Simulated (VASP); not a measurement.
```
CoFe
1.0
    2.83293     0.00000     0.00000
    0.00000     2.83293     0.00000
    0.00000     0.00000     2.83293
Fe Co
1 1
Cartesian
  0.00000   0.00000   0.00000
  1.41646   1.41646   1.41646
```

These are r2SCAN meta-GGA, VASP's PBE PAW potentials (set 64) (plane waves; VASP) values and carry that method's errors. Numerical set-up: 400 eV cut-off, 14×14×14 Γ-centred mesh, tetrahedra with Blöchl corrections, potentials Fe Co.

The run has a spin-polarised start.

Problem. Give the spin-up energies of bands 1 to 12 at the high-symmetry points, in eV from the Fermi level.

Solution. 
| band | Γ | X | M | R |
|---|---|---|---|---|
| 1 | -9.63 | -6.02 | -6.51 | -5.09 |
| 2 | -6.39 | -5.85 | -6.25 | -5.09 |
| 3 | -6.39 | -4.87 | -5.03 | -5.09 |
| 4 | -4.06 | -4.55 | -5.03 | -4.45 |
| 5 | -4.06 | -3.88 | -2.98 | -4.45 |
| 6 | -4.06 | -3.88 | -2.93 | -4.45 |
| 7 | -3.03 | -3.27 | -2.85 | -2.90 |
| 8 | -3.03 | -3.27 | -2.83 | -2.90 |
| 9 | -1.77 | -3.21 | -1.53 | -2.80 |
| 10 | -1.77 | -2.65 | -1.53 | -2.80 |
| 11 | -1.77 | -1.58 | -0.39 | 7.55 |
| 12 | 9.25 | -1.48 | -0.39 | 7.55 |

Problem. Give the spin-down energies of bands 1 to 12 at the high-symmetry points, in eV from the Fermi level.

Solution. 
```json
[
 {"band": "1", "Γ": "-10.12", "X": "-5.61", "M": "-4.71", "R": "-3.15"},
 {"band": "2", "Γ": "-3.61", "X": "-5.46", "M": "-4.57", "R": "-3.15"},
 {"band": "3", "Γ": "-3.61", "X": "-1.44", "M": "-2.58", "R": "-3.15"},
 {"band": "4", "Γ": "-1.35", "X": "-1.44", "M": "-2.58", "R": "-2.57"},
 {"band": "5", "Γ": "-1.35", "X": "-1.33", "M": "-0.82", "R": "-2.57"},
 {"band": "6", "Γ": "-1.35", "X": "-1.04", "M": "-0.82", "R": "-2.57"},
 {"band": "7", "Γ": "1.37", "X": "-0.60", "M": "1.04", "R": "1.37"},
 {"band": "8", "Γ": "1.37", "X": "-0.24", "M": "1.08", "R": "1.37"},
 {"band": "9", "Γ": "1.65", "X": "-0.24", "M": "1.32", "R": "1.99"},
 {"band": "10", "Γ": "1.65", "X": "0.86", "M": "1.85", "R": "1.99"},
 {"band": "11", "Γ": "1.65", "X": "1.83", "M": "1.85", "R": "8.39"},
 {"band": "12", "Γ": "9.51", "X": "2.50", "M": "1.94", "R": "8.39"}
]
```

It has no gap at this level: it comes out as a metal or semimetal.

The structure comes from a computed database's FeCo entry (Pm-3m); how it stands against other phases isn't given here. It was relaxed first.
